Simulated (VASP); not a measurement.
# SiH₂SO: screened Coulomb integrals of an active space by constrained RPA: how much room the molecule needs

SiH₂SO, molecule in box, 5 atoms in the cell. PBE, constrained RPA for the effective Coulomb interaction; PAW potentials O_GW, Si_GW, S_GW, H_GW (PBE set).

| Room added around the molecule (Å) | Empty bands asked for | Screened Coulomb integral, mean over all pairs of target states (eV) | Bare Coulomb integral, mean over all pairs (eV) | Screened exchange between different states, mean (eV) | Bare exchange between different states, mean (eV) | Time (s) |
|---|---|---|---|---|---|---|
| 5 | 98 | 6.35 | 9.09 | 0.58 | 0.94 | 9.6 |
| 7 | 212 | 6.72 | 8.75 | 0.59 | 0.99 | 26 |
| 9 | 390 | 6.81 | 8.60 | 0.59 | 1.00 | 87 |
| 11 | 648 | 6.83 | 8.53 | 0.59 | 1.00 | 257 |

## Input of the first row

INCAR.step1:
```
ALGO = Normal
EDIFF = 1E-7
ENCUT = 420
GGA = PE
ISMEAR = -1
LASPH = T
LCHARG = F
LWAVE = T
NELM = 150
PREC = Accurate
SIGMA = 0.02
```

INCAR.step2, as INCAR.step1 but for:
```
- NELM = 150
+ LOPTICS = T
+ NBANDS = 107
+ NELM = 40
+ NELMIN = 12
```

INCAR.step3:
```
ALGO = CRPA
ENCUT = 420
ENCUTGW = 80
GGA = PE
ISMEAR = -1
LASPH = T
LCHARG = F
LOCALIZED_BASIS = BLOCH
LWAVE = F
NBANDS = 112
NCRPA_BANDS = 9 10
NTARGET_STATES = 9 10
PREC = Accurate
PRECFOCK = Fast
SIGMA = 0.02
```

KPOINTS:
```
k-points
0
Gamma
  1 1 1
```

POSCAR:
```
SiH2SO
1.0
    7.7200000000      0.0000000000      0.0000000000
    0.0000000000      7.4300000000      0.0000000000
    0.0000000000      0.0000000000      5.6900000000
O Si S H
1 1 1 2
Direct
    0.3239831600      0.4240713300      0.4397100200
    0.3547992200      0.6407873400      0.4829964900
    0.6299935300      0.6633041700      0.5602899800
    0.4153432600      0.3366958300      0.4500087900
    0.6760168400      0.4889973100      0.5445430600
```

Commands (each step's output is kept before the next begins):
```
cat potpaw_PBE.64/O_GW/POTCAR potpaw_PBE.64/Si_GW/POTCAR potpaw_PBE.64/S_GW/POTCAR potpaw_PBE.64/H_GW/POTCAR > POTCAR
cp INCAR.step1 INCAR
mpirun -np 8 vasp_std > vasp.out
cp INCAR.step2 INCAR
mpirun -np 8 vasp_std > vasp.out
cp INCAR.step3 INCAR
mpirun -np 8 vasp_std > vasp.out
```

VASP 6.6.1 took 9.6 s on 8 cores (Intel Xeon Platinum 8488C (Sapphire Rapids)), a shared host.
